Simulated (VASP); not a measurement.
All values below come from optB88-vdW, VASP's PBE PAW potentials (set 64) (plane waves; VASP).

A VASP calculation is set up with these files.

File KPOINTS:
```
kpoints
0
G
10 10 10
0 0 0
```

### POSCAR
```
Eu
1
   -2.2900000000     2.2900000000     2.2900000000
    2.2900000000    -2.2900000000     2.2900000000
    2.2900000000     2.2900000000    -2.2900000000
Eu
1
Direct
  0.0000000000   0.0000000000   0.0000000000
```

INCAR:
```
! general
SYSTEM    =  Eu
PREC      =  Accurate
ENCUT     =  520
LREAL     =  F
LASPH     =  T

! electronic loop
EDIFF     =  1E-6
NELM      =  100
ALGO      =  Normal
LMAXMIX   =  6

! smearing
ISMEAR    =  1
SIGMA     =  0.1

! functional
GGA       =  BO
LUSE_VDW  =  T
AGGAC     =  0.0
PARAM1    =  0.1833333333
PARAM2    =  0.22

! ions
IBRION    =  2
NSW       =  60
ISIF      =  3
EDIFFG    =  -0.01

! output
LWAVE     =  F
LCHARG    =  F
```

POTCAR, in this order: Eu_2 (PBE.64 set). Program: vasp_std.

The resulting files:

**OUTCAR**
```
 ion  position               nearest neighbor table
   1  0.000  0.000  0.000-
  LATTYP: Found a body centered cubic cell.
 ALAT       =     4.5800000000
 Subroutine PRICEL returns:
 Original cell was already a primitive cell.
 Subroutine GETGRP returns: Found 48 space group operations
The static configuration has the point symmetry O_h .
The dynamic configuration has the point symmetry O_h .
 Subroutine INISYM returns: Found 48 space group operations
 Subroutine IBZKPT returns following result:
 Found     47 irreducible k-points:

 Following reciprocal coordinates:
            Coordinates               Weight
  0.000000  0.000000  0.000000      1.000000
  0.100000  0.000000  0.000000     12.000000
  0.200000  0.000000  0.000000     12.000000
  0.300000  0.000000  0.000000     12.000000
  0.400000  0.000000  0.000000     12.000000
  0.500000  0.000000  0.000000      6.000000
  0.100000  0.100000  0.000000     24.000000
  0.200000  0.100000 -0.000000     48.000000
  0.300000  0.100000  0.000000     48.000000
  0.400000  0.100000  0.000000     48.000000
...
```

File OSZICAR:
```
       N       E                     dE             d eps       ncg     rms          rms(c)
DAV:   1     0.123948986275E+02    0.12395E+02   -0.37380E+03   784   0.804E+02
DAV:   2     0.914449955817E+00   -0.11480E+02   -0.11333E+02  1056   0.112E+02
DAV:   3     0.721402358772E+00   -0.19305E+00   -0.18789E+00  1136   0.107E+01
DAV:   4     0.720123969738E+00   -0.12784E-02   -0.12782E-02  1104   0.110E+00
DAV:   5     0.720115836353E+00   -0.81334E-05   -0.81335E-05  1144   0.793E-02    0.623E+00
DAV:   6     0.708490612539E+00   -0.11625E-01   -0.25180E-03  1224   0.352E-01    0.372E+00
DAV:   7     0.701310782850E+00   -0.71798E-02   -0.75427E-03  1112   0.569E-01    0.531E-02
DAV:   8     0.701034508881E+00   -0.27627E-03   -0.43693E-04   960   0.111E-01    0.157E-02
DAV:   9     0.700984375316E+00   -0.50134E-04   -0.79238E-05  1016   0.449E-02    0.640E-03
DAV:  10     0.700981832150E+00   -0.25432E-05   -0.10146E-05  1280   0.209E-02    0.132E-03
DAV:  11     0.700981743946E+00   -0.88204E-07   -0.83708E-08   672   0.267E-03
   1 F= 0.70098174E+00 E0= 0.70103053E+00  d E =0.700982E+00
       N       E                     dE             d eps       ncg     rms          rms(c)
DAV:   1     0.491906956486E+00   -0.20907E+00   -0.38080E+00   832   0.200E+01    0.174E+00
DAV:   2     0.616895751737E+00    0.12499E+00   -0.12635E-01  1136   0.352E+00    0.935E-01
DAV:   3     0.668554325984E+00    0.51659E-01   -0.15550E-01  1160   0.375E+00    0.433E-01
DAV:   4     0.668671281984E+00    0.11696E-03   -0.12481E-03   928   0.314E-01    0.203E-01
DAV:   5     0.668662943366E+00   -0.83386E-05   -0.36120E-04  1136   0.152E-01    0.142E-02
DAV:   6     0.668665652391E+00    0.27090E-05   -0.15113E-05  1176   0.333E-02    0.501E-03
DAV:   7     0.668665404543E+00   -0.24785E-06   -0.58220E-07   512   0.522E-03
   2 F= 0.66866540E+00 E0= 0.66861067E+00  d E =-.323163E-01
       N       E                     dE             d eps       ncg     rms          rms(c)
DAV:   1     0.536354202569E+00   -0.13231E+00   -0.26335E+00   832   0.169E+01    0.146E+00
DAV:   2     0.622173829754E+00    0.85820E-01   -0.87818E-02  1128   0.297E+00    0.777E-01
DAV:   3     0.657339674609E+00    0.35166E-01   -0.10664E-01  1152   0.316E+00    0.364E-01
DAV:   4     0.657405607340E+00    0.65933E-04   -0.91658E-04   928   0.266E-01    0.156E-01
DAV:   5     0.657399742343E+00   -0.58650E-05   -0.23283E-04  1152   0.129E-01    0.137E-02
DAV:   6     0.657402492289E+00    0.27499E-05   -0.10569E-05  1136   0.288E-02    0.396E-03
DAV:   7     0.657402347709E+00   -0.14458E-06   -0.33439E-07   440   0.446E-03
   3 F= 0.65740235E+00 E0= 0.65748092E+00  d E =-.435794E-01
       N       E                     dE             d eps       ncg     rms          rms(c)
DAV:   1     0.649055960242E+00   -0.83465E-02   -0.17359E-01   856   0.433E+00    0.372E-01
DAV:   2     0.654635177414E+00    0.55792E-02   -0.57630E-03  1128   0.772E-01    0.198E-01
DAV:   3     0.656927222045E+00    0.22920E-02   -0.70265E-03  1136   0.817E-01    0.939E-02
DAV:   4     0.656927044193E+00   -0.17785E-06   -0.67819E-05  1024   0.727E-02    0.379E-02
DAV:   5     0.656924629492E+00   -0.24147E-05   -0.15295E-05  1136   0.340E-02    0.376E-03
DAV:   6     0.656925124222E+00    0.49473E-06   -0.54501E-07   544   0.706E-03
   4 F= 0.65692512E+00 E0= 0.65706641E+00  d E =-.440566E-01
```

### OUTCAR
```
------------------------ aborting loop because EDIFF is reached ----------------------------------------
  FORCE on cell =-STRESS in cart. coord.  units (eV):
  Direction    XX          YY          ZZ          XY          YZ          ZX
  --------------------------------------------------------------------------------------
  Total        0.0016896      0.0016896      0.0016896      0.0000000      0.0000000     -0.0000000
  in kB        0.0660824      0.0660824      0.0660824      0.0000000      0.0000000     -0.0000000
  external PRESSURE =       0.0660824 kB  Pullay stress =       0.0000000 kB
  volume of cell :       40.96
      direct lattice vectors                 reciprocal lattice vectors
    -2.171604790  2.171604790  2.171604790     0.000000000  0.230244473  0.230244473
     2.171604790 -2.171604790  2.171604790     0.230244473  0.000000000  0.230244473
     2.171604790  2.171604790 -2.171604790     0.230244473  0.230244473  0.000000000
 POSITION                                       TOTAL-FORCE (eV/Angst)
 -----------------------------------------------------------------------------------
      0.00000      0.00000      0.00000         0.000000      0.000000     -0.000000
 -----------------------------------------------------------------------------------
    total drift:                               -0.000000     -0.000000      0.000000
  FREE ENERGIE OF THE ION-ELECTRON SYSTEM (eV)
  ---------------------------------------------------
  free  energy   TOTEN  =         0.6569251242 eV

  energy  without entropy=        0.6573489758  energy(sigma->0) =        0.65706641

 reached required accuracy - stopping structural energy minimisation
```
(Selected blocks of OUTCAR.)

File CONTCAR:
```
Eu
   1.00000000000000
    -2.1716047901871081    2.1716047901871081    2.1716047901871081
     2.1716047901871081   -2.1716047901871081    2.1716047901871081
     2.1716047901871081    2.1716047901871081   -2.1716047901871081
  Eu
     1
Direct
     0.0000000000000000    0.0000000000000000    0.0000000000000000
```

**OUTCAR**
```
 val. band max:        1.8784895071   @ k =   0.3000   0.3000   0.0000

 cond. band min:       1.9268746768   @ k =  -0.4000  -0.4000   0.1000


 Fermi energy:         1.9099749411

 k-point     1 :       0.0000    0.0000    0.0000
  band No.  band energies     occupation
      1     -16.5958      2.00000
      2     -16.5958      2.00000
      3     -16.5958      2.00000
      4      -1.9701      2.00000
      5       4.4788      0.00000
      6       4.4788      0.00000
      7       4.4788      0.00000
      8       6.2613      0.00000

 k-point     2 :       0.1000    0.0000    0.0000
  band No.  band energies     occupation
      1     -16.6536      2.00000
      2     -16.6134      2.00000
      3     -16.5961      2.00000
      4      -1.7237      2.00000
      5       4.2813      0.00000
      6       4.3571      0.00000
      7       4.7264      0.00000
      8       5.9789      0.00000

 k-point     3 :       0.2000    0.0000    0.0000
  band No.  band energies     occupation
      1     -16.8006      2.00000
      2     -16.6592      2.00000
      3     -16.5971      2.00000
      4      -1.0491      2.00000
      5       3.8389     -0.00000
      6       3.8467     -0.00000
      7       5.4509      0.00000
      8       5.8596      0.00000

 k-point     4 :       0.3000    0.0000    0.0000
  band No.  band energies     occupation
      1     -16.9745      2.00000
      2     -16.7150      2.00000
      3     -16.5983      2.00000
      4      -0.1631      2.00000
      5       3.2957     -0.00000
      6       3.3906     -0.00000
      7       6.1039      0.00000
      8       6.4653      0.00000

 k-point     5 :       0.4000    0.0000    0.0000
  band No.  band energies     occupation
      1     -17.1094      2.00000
      2     -16.7594      2.00000
      3     -16.5994      2.00000
      4       0.5135      2.00000
      5       3.0804     -0.00000
      6       3.2285     -0.00000
      7       6.2579      0.00000
...
```

The 4f electrons are frozen in the core of the lanthanide potential, so 4f levels and their magnetism are missing, and the run is without spin polarisation. Eu is a metal: the printed band edges are only the mesh's levels next to the Fermi energy, not the edges of a gap. Energy and stress use the plane-wave basis of the starting cell.

The crystal is elemental Eu in the bcc structure. This run relaxes it. Symmetry was kept, so distortions that lower it aren't found.
